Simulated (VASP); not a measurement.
Consider the following.

```
CELL_PARAMETERS angstrom
      6.41435     0.00000     0.00867
      0.00000     7.94714     0.00000
     -1.42004     0.00000     5.70272
ATOMIC_POSITIONS crystal
  Si 0.11678 0.36471 0.61284
  Si 0.88322 0.63529 0.38716
  Si 0.88322 0.86471 0.88716
  Si 0.11678 0.13529 0.11284
  S  0.22132 0.60342 0.51428
  S  0.77868 0.39658 0.48572
  S  0.77868 0.10342 0.98572
  S  0.22132 0.89658 0.01428
  S  0.24209 0.14594 0.48451
  S  0.75791 0.85406 0.51549
  S  0.75791 0.64594 0.01549
  S  0.24209 0.35406 0.98451
```

Level of theory: r2SCAN meta-GGA, VASP's PBE PAW potentials (set 64) (plane waves; VASP). Numerical set-up: 400 eV cut-off, 4×3×5 Γ-centred mesh, tetrahedra with Blöchl corrections, potentials Si S.

The job: SiS$_{2}$ (space group P2_1/c), 12 atoms, r2SCAN, static run, 400 eV, 4×3×5 Γ-centred mesh, then bands in the same run along 10 high-symmetry lines with 6 k-points each. Roughly how much core time does it take on a busy server core?

About 30 core-minutes (one run on a shared machine, a rough figure). The time includes the band lines. The self-consistent part had 22 irreducible k-points, 39 bands, up to 5299 plane waves and 23 electronic steps.

The structure comes from a computed database's SiS2 entry (P2_1/c); how it stands against other phases isn't given here. It was relaxed first.
